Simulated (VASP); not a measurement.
The system is HfTaN3.

```
CELL_PARAMETERS angstrom
3.68186 0.00000 0.00000
0.00000 3.68186 0.00000
0.00000 0.00000 4.40101
ATOMIC_POSITIONS crystal
Hf 0.50000 0.50000 0.36288
Ta 0.00000 0.00000 0.80600
N 0.00000 0.50000 0.68937
N 0.00000 0.00000 0.18866
N 0.50000 0.00000 0.68937
```

The cell was built by a generator and needn't be a form met in nature.

```yaml
Program: VASP 6.6.1
Task: relaxation of cell and atoms
Functional: PBE
Potentials_or_basis: VASP PAW PBE potentials, release 64 (Hf_pv, Ta_pv, N)
Cutoff: 520 eV
k_mesh: 4 × 4 × 3
Occupations: gaussian, width 0.15 eV
Spin: no spin polarisation
```

At the start: pressure 34.3 GPa; volume 11.93 Å³/atom.

**Question.** How do energy, volume and symmetry change on relaxing?

**Answer.** Over 23 steps the energy falls by 556.5 meV/atom and the volume is 13.48 Å³/atom (+13.0 %); space group P4mm (No. 99, to 0.05 Å).

The path:
```
step  energy change (eV)  largest force (eV/Å)  pressure (GPa)  volume (Å³)
   1              0.0000               11.3638           34.32        59.66
   2              1.5978                2.8908          -23.32        84.36
   3              0.5408                2.4116          -21.56        78.44
   4             -0.2486                2.7693          -18.05        73.90
   5             -1.4331                4.1258           -4.99        66.54
   6             -1.5700                3.1119            7.59        63.04
   7             -1.5917                3.7839            2.71        64.20
   8             -1.5942                3.6291            3.60        63.94
   9             -2.2212                2.0626          -11.88        68.64
  10             -2.2467                2.2001          -10.25        67.83
  11             -2.3094                2.5854           14.02        63.16
  12             -2.4889                1.1485            1.91        65.19
  13             -2.5981                1.8473            4.28        65.26
  14             -2.6020                1.4558            3.77        65.26
  15             -2.7301                0.9857            0.19        66.86
  16             -2.7701                0.5012           -2.71        68.32
  17             -2.7701                0.8244            2.11        67.16
  18             -2.7805                0.1201           -0.28        67.73
  19             -2.7816                0.1156           -0.20        67.56
  20             -2.7810                0.3370            0.71        67.15
  21             -2.7820                0.1870            0.47        67.38
  22             -2.7820                0.1483            0.21        67.44
  23             -2.7826                0.0495           -0.05        67.41
```

Final structure:
```xyz
5
Lattice="3.6787 0.0000 0.0000 0.0000 3.6787 0.0000 0.0000 0.0000 4.9812" Properties=species:S:1:pos:R:3 pbc="T T T"
Hf    1.8393    1.8393    2.1195
Ta    0.0000    0.0000    4.0649
N     0.0000    1.8393    3.2299
N     0.0000    0.0000    0.9858
N     1.8393    0.0000    3.2299
```

Caveat: the k mesh is coarse (spacing up to 0.48 Å⁻¹), so the values aren't converged.

Run time: the PBE cell relaxation behind this (5 atoms in its input) took 77 s of wall time on 2 MPI ranks of Intel Xeon 6975P-C (Granite Rapids). Launch command: `mpirun -np 2 vasp_std > vasp.out`. The host was shared, so the time is rough.
